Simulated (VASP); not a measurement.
VASP runs on NaF (rock salt) share one base input (PBE GGA, plane waves, VASP's PBE PAW potentials (set 64)) and change the settings named in each case.

File POSCAR:
```
NaF
1
    0.0000000000     2.3150000000     2.3150000000
    2.3150000000     0.0000000000     2.3150000000
    2.3150000000     2.3150000000     0.0000000000
Na F
1 1
Direct
  0.0000000000   0.0000000000   0.0000000000
  0.5000000000   0.5000000000   0.5000000000
```

INCAR:
```
! general
SYSTEM = NaF
PREC   = Accurate
ENCUT  = 520   ! plane-wave cut-off (eV)
LREAL  = .False.   ! projection in real space or not
LASPH  = .True.   ! aspherical one-centre terms

! electronic loop
EDIFF  = 1E-6
NELM   = 100   ! most electronic steps
ALGO   = Normal   ! blocked Davidson

! smearing
ISMEAR = 0
SIGMA  = 0.05

! functional
GGA    = PE   ! PBE

! ions
ISIF   = 2

! output
LWAVE  = .False.
LCHARG = .False.
```

**KPOINTS**
```
Regular mesh
0
gamma
9 9 9
0 0 0
```

POTCAR, in this order: Na_pv F (PBE.64 set). Program: vasp_std.

```
change                                      E(σ→0) (eV/atom)  pressure (GPa)
------------------------------------------  ----------------  --------------
base run                                             -4.2803            2.15
POTCAR Na F (PBE.64 set)                             -4.3352           -0.23
ENCUT = 800, POTCAR Na_sv F (PBE.64 set)             -4.2844            2.21
POTCAR Na_pv F_s (PBE.64 set)                        -4.2803            2.16
ENCUT = 800, POTCAR Na_pv F_h (PBE.64 set)           -4.2827           -1.61
ENCUT = 800                                          -4.2828            2.23
```
 Energies of different potentials or functionals have different zeros. The negative pressure with F_h is mostly Pulay stress: 800 eV is barely enough for this hard potential, so its pressure needs a higher cutoff and doesn't show a smaller equilibrium volume.

Left out are runs that ran out of time, are held back, or changed the cell or the kind of run, fixed moments of cells without a moment, rows past the twelfth, gaps on odd meshes, pressures of charged cells and columns that move by less than the noise.

The compound is NaF in the rock salt structure. The cell was not relaxed at this level.
